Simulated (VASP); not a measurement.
Here is a VASP 6.6.1 calculation.

INCAR

```
PREC = Accurate
ENCUT = 520
EDIFF = 1E-6
ISMEAR = 1
SIGMA = 0.0271
LREAL = F
LASPH = T
NELM = 80
ALGO = Normal
ISIF = 2
LWAVE = F
LCHARG = F
GGA = PE
NBANDS = 23
```

KPOINTS

```
regular mesh
0
Gamma
  5 5 3
```

File POSCAR:

```
BaP
1.0
    4.1886420000      0.0000000000      0.0000000000
   -2.0943210000      3.6274720000      0.0000000000
    0.0000000000      0.0000000000      6.8020140000
Ba P
2 2
Direct
    0.3333300000      0.6666700000      0.0000000000
    0.6666600000      0.3333300000      0.5000000000
    0.3333300000      0.6666700000      0.3775000000
    0.6666600000      0.3333300000      0.8775000000
```

Potentials or basis: VASP PAW PBE potentials, release 64 (Ba_sv, P).

The run is started by

```bash
$ cat potpaw_PBE.64/Ba_sv/POTCAR potpaw_PBE.64/P/POTCAR > POTCAR
$ mpirun -np 1 vasp_std > vasp.out
```

(1) Predict the pressure.

(2) Estimate the band gap on the k mesh.

Answers

(1) 36.7 GPa.

(2) none (metal or under the smearing width).

Caveat: the pressure on the cell as given is tens of GPa.

Time and hardware: the PBE single point behind this (4 atoms in its input) needed 28 s (wall time) on one MPI rank of AMD EPYC 9R45 (Zen 5). The host was shared with other jobs, which can slow a run.
